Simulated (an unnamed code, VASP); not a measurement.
# MoS2: VASP beside the unnamed code, part 3 of 3

One calculation is typed for both programs; each brings its own data sets. How far apart do they land? The cell is taken from a series of runs on this material, whose earlier steps may have relaxed, scaled, displaced or heated it; both programs get it as it stands.

VASP 6.6.1 and the unnamed code.

So far: VASP: zone-centre phonons, PBEsol, pair 1; the unnamed code: zone-centre phonons, PBEsol, pair 1; Differences; the unnamed code: zone-centre phonons, PBEsol, pair 2; VASP: zone-centre phonons, PBEsol, pair 2; Side by side.

## (8) the unnamed code: zone-centre phonons, PBEsol, pair 3

Level of this step: the unnamed code beside VASP: Kohn-Sham DFT, plane waves, PBEsol (unnamed code).

Second derivatives magnify differences that forces hide, and they need a tight electronic threshold.

The cell is taken from a series of runs on this material, whose earlier steps may have relaxed, scaled, displaced or heated it; both programs get it as it stands.

Contents of input.yaml:

```yaml
crystal:
  lattice:
    - [3.0463820623, 0.0, 0.0]
    - [-1.5231910312, 2.7198394387, 0.0]
    - [0.0, 0.0, 30.0]
  atoms:
    - { symbol: Mo, position: [0.3345300928, 0.6690601857, 0.3333333333] }
    - { symbol: S, position: [0.6660682869, 0.3321365738, 0.3858323734] }
    - { symbol: S, position: [0.6660682869, 0.3321365738, 0.2808342933] }
  periodic: [true, true, false]
kpoints:
  mp_grid: { grid: [12, 12, 1] }
hamiltonian:
  xc: pbesol
  pseudopotentials: { kind: paw, paw: { folder: soft_1 }, xc_functional: pbe }
scf:
  occupations: { method: fixed }
output:
  eigenvalues: true
phonons:
  method: dfpt
```

Command:

```sh
$ dft run input.yaml --threads 4 --pin off --max-ram 16384MiB --backend cpu --events-out ev --progress --plain --runs-dir out
```

Numbers of over 12 decimals in the logs are rounded to 6 here.

The program printed:

```text
zone centre: on kpoints.mp_grid the ground state, and the responses unless they are solved on pairs of k-points, stand on 43 of the mesh's 144 k-points, reduced under 2 symmetry operations, with k and −k counted as one. Each operation leaves every solved displacement unchanged or reverses it
[...]
Crystal: 3 atoms, lattice volume = 248.570 Å³
[...]
k-point 2: bands = [... 9 lower, -7.7993, -7.6919, -7.0708, -6.4252, -3.6872, -3.1389, -2.9186, -2.1984]
  k-point 42: bands = [... 9 lower, -9.3960, -8.8660, -7.5926, -6.4947, -3.5986, -2.8409, -2.5190, -1.0207]
[...]
ASR residual: 1.402e-4 → 0.000e0 eV/Å²; symmetrization residual: 2.434e-6 eV/Å²
  ASR residual per site (eV/Å²): 1.40e-4 9.04e-5 9.04e-5
  Γ frequencies (cm⁻¹): 0.00 0.00 0.00 286.69 291.06 387.47 395.91 410.15 478.14
[...]
[key lines of the parts left out:]
SCF converged after 11 iterations
Free energy (F): -6670.137510 eV
Fermi energy:    -5.891149 eV
```

It took 27 s on 4 threads of Intel Xeon Platinum 8488C (Sapphire Rapids), shared host; peak memory 1.1 GiB.

## (9) VASP: zone-centre phonons, PBEsol, pair 3

The same cell, functional and mesh now go to VASP, with its own data sets.

Contents of INCAR:

```
SYSTEM = MoS2
PREC = Accurate
ENCUT = 500
EDIFF = 1E-08
NELM = 120
ISMEAR = 0
SIGMA = 0.01
LREAL = .FALSE.
ALGO = Normal
GGA = PS
NBANDS = 19
LASPH = .TRUE.
LORBIT = 11
LWAVE = .FALSE.
LCHARG = .FALSE.
ISIF = 2
IBRION = 8
GGA_COMPAT = .FALSE.
EFERMI = MIDGAP
NELMDL = -8
KPAR = 2
```

Contents of POSCAR:

```
MoS2
1.0
    3.0463820623      0.0000000000      0.0000000000
   -1.5231910312      2.7198394387      0.0000000000
    0.0000000000      0.0000000000     30.0000000000
Mo S
1 2
Direct
    0.3345300928      0.6690601857      0.3333333333
    0.6660682869      0.3321365738      0.3858323733
    0.6660682869      0.3321365738      0.2808342932
```

Contents of KPOINTS:

```
Automatic mesh
0
Gamma
12 12 1
0 0 0
```

The projector-augmented-wave data sets are Mo_sv and S (PBE family, release 64).

Command:

```sh
$ mpirun -np 2 vasp_std
```

The program printed:

```text
[... set-up lines as in an earlier step ...]
 entering main loop
       N       E                     dE             d eps       ncg     rms          rms(c)
DAV:   1     0.151693988189E+03    0.15169E+03   -0.12795E+04  2306   0.100E+03
DAV:   2    -0.120631917353E+02   -0.16376E+03   -0.16005E+03  2347   0.218E+02
DAV:   3    -0.246364089287E+02   -0.12573E+02   -0.12526E+02  2236   0.567E+01
DAV:   4    -0.247913733694E+02   -0.15496E+00   -0.15461E+00  2203   0.709E+00
[...]
DAV:  28    -0.233873428394E+02   -0.53847E-07    0.41055E-10  1240   0.679E-05    0.289E-05
DAV:  29    -0.233873428555E+02   -0.16016E-07    0.62262E-10  1159   0.301E-05    0.924E-06
DAV:  30    -0.233873428579E+02   -0.24188E-08    0.64928E-10  1030   0.187E-05
   1 F= -.23387343E+02 E0= -.23387343E+02  d E =0.000000E+00
 Linear response reoptimize wavefunctions to high precision
DAV:   1    -0.233873428591E+02   -0.11987E-08    0.67258E-10  1206   0.106E-05
DAV:   2    -0.233873428590E+02    0.25466E-10    0.68255E-10  1117   0.353E-06
 Linear response DOF=           6
 Linear response progress:
[...]
RMM:  12    -0.908759173149E-01   -0.12138E-06   -0.20949E-08  3096   0.709E-05    0.458E-06
RMM:  13    -0.908759158627E-01    0.14522E-08    0.15640E-07  3091   0.593E-05    0.228E-06
RMM:  14    -0.908759091783E-01    0.66844E-08    0.34727E-08  2841   0.557E-05    0.133E-06
 first order change of Fermi-energy   0.33207E+00
 force on displaced ion       2 direction 2 :   0.000 -10.183   0.449
 Linear response progress:
  Degree of freedom:   6/  6
       N       E                     dE             d eps       ncg     rms          rms(c)
RMM:   1    -0.178375919952E+00   -0.17838E+00   -0.12365E-01  4113   0.190E+00
RMM:   2    -0.160457006612E+00    0.17919E-01   -0.14392E-02  2790   0.608E-01    0.385E-01
RMM:   3    -0.160567058325E+00   -0.11005E-03   -0.10630E-03  2631   0.184E-01    0.284E-01
RMM:   4    -0.160810106210E+00   -0.24305E-03   -0.50472E-04  2579   0.131E-01    0.655E-02
[...]
RMM:  18    -0.160755490916E+00    0.70236E-08   -0.12341E-07  3138   0.715E-05    0.333E-06
RMM:  19    -0.160755509445E+00   -0.18529E-07   -0.38624E-08  3054   0.665E-05    0.245E-06
RMM:  20    -0.160755506384E+00    0.30604E-08   -0.58192E-08  2951   0.615E-05    0.723E-07
 first order change of Fermi-energy  -0.26167E+00
 force on displaced ion       2 direction 3 :  -0.000   0.445 -17.891
 Linear response finished
```

Hardware: 2 MPI ranks of AMD EPYC 9R45 (Zen 5), shared host.

From OUTCAR (step 9):

```text
  Total        2.4756717      0.4957621     -0.0248350     -0.0000000      0.0000000      0.0000000
  in kB       15.9571285      3.1954721     -0.1600757     -0.0000000      0.0000000      0.0000000
  external PRESSURE =       6.3308416 kB  Pullay stress =       0.0000000 kB

 POSITION                                       TOTAL-FORCE (eV/Angst)
 -----------------------------------------------------------------------------------
     -0.00000      1.81974     10.00000         0.000000     -0.000843      0.000000
      1.52319      0.90336     11.57497        -0.000000      0.000422     -0.000315
      1.52319      0.90336      8.42503        -0.000000      0.000422      0.000315
 -----------------------------------------------------------------------------------
    total drift:                                0.000000     -0.000154      0.000012

[... 2 further parts left out ...]
```

## (10) Comparison

Compared:

```
             quantity  unnamed  VASP  difference
optical mode 1 (cm⁻¹)   286.7  286.3     +0.13 %
optical mode 2 (cm⁻¹)   291.1  291.0     +0.03 %
optical mode 3 (cm⁻¹)   387.5  387.2     +0.07 %
optical mode 4 (cm⁻¹)   395.9  395.6     +0.07 %
optical mode 5 (cm⁻¹)   410.1  409.5     +0.15 %
optical mode 6 (cm⁻¹)   478.1  478.1     +0.01 %
```

Modes are paired by rising frequency, not by their patterns, so a pair may set unlike modes beside each other; they are those without the splitting of longitudinal modes. Where the cell holds vacuum, a pressure given here is an average over it and none of the material.

## (11) What came out

```json
{"r.m.s. difference of the optical zone-centre modes, each program's sorted by frequency (zone-centre phonons, PBEsol, pair 1)": "0.27 cm⁻¹", "r.m.s. difference of the optical zone-centre modes, each program's sorted by frequency (zone-centre phonons, PBEsol, pair 2)": "0.33 cm⁻¹", "r.m.s. difference of the optical zone-centre modes, each program's sorted by frequency (zone-centre phonons, PBEsol, pair 3)": "0.34 cm⁻¹"}
```

In words: The r.m.s. difference of the optical zone-centre modes, each program's sorted by frequency is 0.27 cm⁻¹ (zone-centre phonons, PBEsol, pair 1). How closely two codes agree says nothing of how well the functional describes the real material.

[Lines on the potential files, build, host, timing and source positions are cut from VASP's logs without a mark.]

[Logs are printed without paths, hosts, clocks, repeated set-up lines and the standing remarks that a program may print on its own settings, such as how far it seeks lower states.]

[Hosts, paths, dates, database ids (printed as entryN), source tags and the programs' standing remarks are cut or masked in the printed files.]

[VASP runs that did not converge can be left out without a line of their own.]
